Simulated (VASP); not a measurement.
Calculation: PBE GGA, VASP's PBE PAW potentials (set 64) (plane waves; VASP 6.6.1).

Input for VASP

**INCAR**
```
SYSTEM = WS2
PREC = Accurate
ENCUT = 400
EDIFF = 1E-6
NELM = 100
ALGO = Normal
LREAL = .FALSE.
LASPH = .TRUE.
ISMEAR = 0
SIGMA = 0.05
GGA = PE
LMAXMIX = 6
LWAVE = .TRUE.
LCHARG = .FALSE.
```

**POSCAR**
```
WS2
1
    3.1853150251     0.0000000000     0.0000000000
   -1.5926575125     2.7585638813     0.0000000000
    0.0000000000     0.0000000000    19.0753329649
W S
1 2
Direct
  0.6666670000   0.3333330000   0.5000000000
  0.3333330000   0.6666670000   0.4176051805
  0.3333330000   0.6666670000   0.5823948195
```

File KPOINTS:
```
Automatic mesh
0
Gamma
6 6 1
0 0 0
```

POTCAR, in this order: W_sv S (PBE.64 set). Program: vasp_std.

The run wrote:

**OSZICAR**
```
       N       E                     dE             d eps       ncg     rms          rms(c)
DAV:   1     0.159789986435E+03    0.15979E+03   -0.12598E+04   294   0.103E+03
DAV:   2    -0.128186176478E+02   -0.17261E+03   -0.17056E+03   325   0.253E+02
DAV:   3    -0.248588568199E+02   -0.12040E+02   -0.11967E+02   321   0.688E+01
DAV:   4    -0.250778088942E+02   -0.21895E+00   -0.21873E+00   348   0.970E+00
DAV:   5    -0.250812405074E+02   -0.34316E-02   -0.34306E-02   331   0.127E+00    0.261E+01
DAV:   6    -0.238657671840E+02    0.12155E+01   -0.79390E+00   293   0.203E+01    0.111E+01
DAV:   7    -0.237502556806E+02    0.11551E+00   -0.22708E+00   283   0.862E+00    0.483E+00
DAV:   8    -0.236730887434E+02    0.77167E-01   -0.43641E-01   289   0.475E+00    0.111E+00
DAV:   9    -0.236724220438E+02    0.66670E-03   -0.21591E-02   302   0.100E+00    0.587E-01
DAV:  10    -0.236708759668E+02    0.15461E-02   -0.79248E-03   290   0.684E-01    0.545E-02
DAV:  11    -0.236707153309E+02    0.16064E-03   -0.60133E-04   312   0.185E-01    0.679E-02
DAV:  12    -0.236706755453E+02    0.39786E-04   -0.68216E-05   312   0.480E-02    0.290E-02
DAV:  13    -0.236706516993E+02    0.23846E-04   -0.21617E-04   291   0.625E-02    0.191E-02
DAV:  14    -0.236707304781E+02   -0.78779E-04   -0.44057E-05   307   0.339E-02    0.146E-02
DAV:  15    -0.236708244161E+02   -0.93938E-04   -0.25217E-05   275   0.254E-02    0.166E-02
DAV:  16    -0.236708651706E+02   -0.40755E-04   -0.52600E-06   266   0.905E-03    0.406E-03
DAV:  17    -0.236708792648E+02   -0.14094E-04   -0.25576E-06   232   0.589E-03    0.392E-03
DAV:  18    -0.236708935249E+02   -0.14260E-04   -0.10117E-06   208   0.363E-03    0.229E-03
DAV:  19    -0.236709064387E+02   -0.12914E-04   -0.72648E-07   224   0.262E-03    0.170E-03
DAV:  20    -0.236709132253E+02   -0.67866E-05   -0.34591E-07   207   0.167E-03    0.179E-03
DAV:  21    -0.236709155589E+02   -0.23336E-05   -0.10133E-07   183   0.936E-04    0.785E-04
DAV:  22    -0.236709161983E+02   -0.63933E-06   -0.24124E-08   140   0.551E-04
   1 F= -.23670916E+02 E0= -.23670916E+02  d E =-.164983E-11
```

File OUTCAR:
```
------------------------ aborting loop because EDIFF is reached ----------------------------------------
  FORCE on cell =-STRESS in cart. coord.  units (eV):
  Direction    XX          YY          ZZ          XY          YZ          ZX
  --------------------------------------------------------------------------------------
  Total        0.0630819      0.0630819      0.0113252      0.0000000      0.0000000      0.0000000
  in kB        0.6029868      0.6029869      0.1082548      0.0000000      0.0000000      0.0000000
  external PRESSURE =       0.4380762 kB  Pullay stress =       0.0000000 kB
  volume of cell :      167.61
      direct lattice vectors                 reciprocal lattice vectors
     3.185315025  0.000000000  0.000000000     0.313940691  0.181253733  0.000000000
    -1.592657512  2.758563881  0.000000000     0.000000000  0.362507465  0.000000000
     0.000000000  0.000000000 19.075332965     0.000000000  0.000000000  0.052423724
 POSITION                                       TOTAL-FORCE (eV/Angst)
 -----------------------------------------------------------------------------------
      1.59266      0.91952      9.53767        -0.000000     -0.000000      0.000000
     -0.00000      1.83904      7.96596         0.000000     -0.000000     -0.012388
     -0.00000      1.83904     11.10938         0.000000      0.000000      0.012388
 -----------------------------------------------------------------------------------
    total drift:                               -0.000152      0.000086      0.000000
  FREE ENERGIE OF THE ION-ELECTRON SYSTEM (eV)
  ---------------------------------------------------
  free  energy   TOTEN  =       -23.6709161983 eV

  energy  without entropy=      -23.6709161983  energy(sigma->0) =      -23.67091620
```
(Selected blocks of OUTCAR.)

The cell holds a wide vacuum, so values per volume refer to the whole cell.

The cell is a sheet with vacuum, built from a generated structure.
